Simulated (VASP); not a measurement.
VASP runs on AgI (space group P6_3mc; a layered structure of I–Ag–Ag–I slabs, not the wurtzite β-AgI of the same space group) share one base input (PBE GGA, plane waves, VASP's PBE PAW potentials (set 64)) and change the settings named in each case.

INCAR:
```
SYSTEM = AgI
PREC = Accurate
ENCUT = 300
EDIFF = 1E-6
NELM = 100
ALGO = Normal
LREAL = .FALSE.
LASPH = .TRUE.
ISMEAR = 0
SIGMA = 0.01
GGA = PE
LMAXMIX = 4
LWAVE = .FALSE.
LCHARG = .FALSE.
ISIF = 2
```

**POSCAR**
```
AgI
1.0
  4.4269690000   0.0000000000   0.0000000000
 -2.2134850000   3.8338680000   0.0000000000
  0.0000000000   0.0000000000  14.9937520000
Ag I
4 4
Cartesian
  0.0000000000   0.0000000000   4.8500289594
  0.0000000000   0.0000000000  12.3469049594
  2.2134865468   1.2779547220   6.3943854154
 -0.0000025468   2.5559132780  13.8912614154
  0.0000000000   0.0000000000   0.1745272733
  0.0000000000   0.0000000000   7.6714032733
  2.2134865468   1.2779547220   3.5748103518
 -0.0000025468   2.5559132780  11.0716863518
```

**KPOINTS**
```
Automatic mesh
0
gamma
  4 4 1
```

POTCAR, in this order: Ag I (PBE.64 set). Program: vasp_std.

```tsv
change	E(σ→0) (eV/atom)	pressure (GPa)
base run	-2.3533	2.85
GGA = PS	-2.7311	-0.03
GGA_COMPAT = .FALSE., LNONCOLLINEAR = .TRUE., LSORBIT = .TRUE., MAGMOM = 0.0 0.0 0.0 0.0 0.0 0.0 0.0 0.0 0.0 0.0 0.0 0.0 0.0 0.0 0.0 0.0 0.0 0.0 0.0 0.0 0.0 0.0 0.0 0.0, program vasp_ncl	-2.4324	2.88
KPOINTS 1×1×1 Γ-centred mesh	-0.3641	20.10
```
 Energies of different potentials or functionals have different zeros. At this cut-off the stress carries a Pulay error, which pulls relaxed volumes low.

The structure comes from a computed database's AgI entry; how it stands against other phases isn't given here. The cell was not relaxed at this level, and it may have been scaled.
